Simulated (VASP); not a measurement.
Consider the following.

```xyz
2
Lattice="0.0000 2.5833 2.5833 2.5833 0.0000 2.5833 2.5833 2.5833 0.0000" Properties=species:S:1:pos:R:3 pbc="T T T"
Be     0.0000     0.0000     0.0000
Se     1.2917     1.2917     1.2917
```

Computed with r2SCAN meta-GGA, VASP's PBE PAW potentials (set 64) (plane waves; VASP). Settings: 400 eV cut-off, 11×11×11 Γ-centred mesh, Gaussian smearing of 0.010 eV, potentials Be Se.

Q: Give the direction-averaged independent-particle dielectric function (no local fields, no excitons; a broadening of 0.1 eV leaves a tail below the gap, and fine structure carries the noise of the k-mesh).

A: 
| ħω (eV) | ε₁ | ε₂ |
|---|---|---|
| 0.00 | 5.73 | 0.00 |
| 0.40 | 5.75 | 0.01 |
| 0.80 | 5.79 | 0.01 |
| 1.30 | 5.89 | 0.03 |
| 1.70 | 6.01 | 0.04 |
| 2.10 | 6.17 | 0.05 |
| 2.60 | 6.45 | 0.07 |
| 3.00 | 6.75 | 0.09 |
| 3.40 | 7.14 | 0.11 |
| 3.90 | 7.83 | 0.17 |
| 4.30 | 8.63 | 0.24 |
| 4.70 | 9.88 | 0.41 |
| 5.20 | 12.87 | 1.42 |
| 5.60 | 14.93 | 5.09 |
| 6.10 | 13.08 | 11.93 |
| 6.50 | 12.24 | 21.00 |
| 6.90 | -0.34 | 14.75 |
| 7.40 | 1.48 | 14.92 |
| 7.80 | -6.14 | 11.38 |
| 8.20 | -5.60 | 8.20 |
| 8.70 | -4.00 | 4.54 |
| 9.10 | -2.91 | 4.57 |
| 9.50 | -1.96 | 5.45 |
| 10.00 | -3.82 | 4.72 |
| 10.40 | -4.10 | 2.74 |
| 10.80 | -2.61 | 1.41 |
| 11.30 | -1.62 | 2.29 |
| 11.70 | -1.21 | 2.08 |
| 12.20 | -1.63 | 1.69 |
| 12.60 | -1.28 | 2.06 |
| 13.00 | -1.63 | 1.02 |
| 13.50 | -0.84 | 1.28 |
| 13.90 | -1.32 | 1.28 |
| 14.30 | -1.01 | 0.78 |
| 14.80 | -0.69 | 0.62 |
| 15.20 | -0.57 | 0.73 |
| 15.60 | -0.64 | 0.77 |
| 16.10 | -0.61 | 0.64 |
| 16.50 | -0.45 | 0.47 |
| 17.00 | -0.37 | 0.46 |
ε₂ peaks at 6.6 eV (height 21.5), 7.5 eV (height 16.7); ε₁(0) averages 5.73, so the electronic refractive index below the gap tends to √5.73 = 2.39.

The compound is BeSe in the zinc blende structure. It was relaxed first.
